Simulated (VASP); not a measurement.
TaN (space group P-6m2): the measured cell of entry 1538016 of the Crystallography Open Database is

```cif
data_NTa
_chemical_formula_sum 'N1 Ta1'
_space_group_name_H-M_alt 'P-6m2'
_space_group_IT_number 187
_space_group_name_Hall 'P -6 2'
_cell_length_a 2.93800
_cell_length_b 2.93800
_cell_length_c 2.88300
_cell_angle_alpha 90.000
_cell_angle_beta 90.000
_cell_angle_gamma 120.000
loop_
_atom_site_label
_atom_site_type_symbol
_atom_site_symmetry_multiplicity
_atom_site_Wyckoff_symbol
_atom_site_fract_x
_atom_site_fract_y
_atom_site_fract_z
_atom_site_occupancy
N1 N 1 a 0.00000 0.00000 0.00000 1
Ta1 Ta 1 d 0.33333 0.66667 0.50000 1
```

Method: PBEsol GGA, VASP's PBE PAW potentials (set 64) (plane waves; VASP 6.6.1). Run with 520 eV cut-off, 16×16×14 Γ-centred mesh, tetrahedra with Blöchl corrections, potentials N Ta_pv.

The calculation is for a static lattice at zero pressure; the measurement, whose temperature isn't given here, holds thermal and zero-point expansion. The entry's conditions were not checked, so it may have been measured under pressure.

Task: How far does the relaxed conventional cell lie from the measured one?

Result: 
```
             measured  computed  difference
-----------  --------  --------  ----------
a (Å)           2.938     2.926      -0.4 %
c (Å)           2.883     2.873      -0.3 %
V (Å³/atom)     10.78     10.65      -1.1 %
```

The structure comes from a measured TaN entry (P-6m2) of the Crystallography Open Database, whose conditions weren't checked. It was relaxed first. Symmetry was kept, so distortions that lower it aren't found.
